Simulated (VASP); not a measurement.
Here is the system:

```
CELL_PARAMETERS angstrom
      1.74124    -3.01591     0.00000
      1.74124     3.01591     0.00000
      0.00000     0.00000     5.62292
ATOMIC_POSITIONS crystal
  Tl 0.33333 0.66667 0.25000
  Tl 0.66667 0.33333 0.75000
```

Level of theory: vdW-DF-cx, VASP's PBE PAW potentials (set 64) (plane waves; VASP). Run with 520 eV cut-off, 12×12×7 Γ-centred mesh, first-order Methfessel-Paxton smearing of 0.10 eV, potentials Tl_d.

Task: The ions and cell shape at fixed volume are relaxed. Give the cell that the relaxation ends in.

Result: 
```
CELL_PARAMETERS angstrom
      1.77250    -3.07005     0.00000
      1.77250     3.07005     0.00000
      0.00000     0.00000     5.42634
ATOMIC_POSITIONS crystal
  Tl 0.33333 0.66667 0.25000
  Tl 0.66667 0.33333 0.75000
```
Space group P6_3/mmc (194), at a tolerance of 0.03 Å.

Task: How much energy does the relaxation gain?

Result: The energy (σ→0) changes by -6.0 meV/atom, in 5 ionic steps.

```
step  E(σ→0) (eV)  max force (eV/Å)  pressure (GPa)  volume (Å³)
----  -----------  ----------------  --------------  -----------
1          1.4883             0.000           -0.96        59.06
2          1.4848             0.000           -0.96        59.06
3          1.4771             0.000           -0.84        59.06
4          1.4941             0.000           -0.47        59.06
5          1.4764             0.000           -0.80        59.06
```

The compound is Tl in the hcp structure. This cell is one point of a volume scan, at 1.03 of the reference volume. Symmetry was kept, so distortions that lower it aren't found.
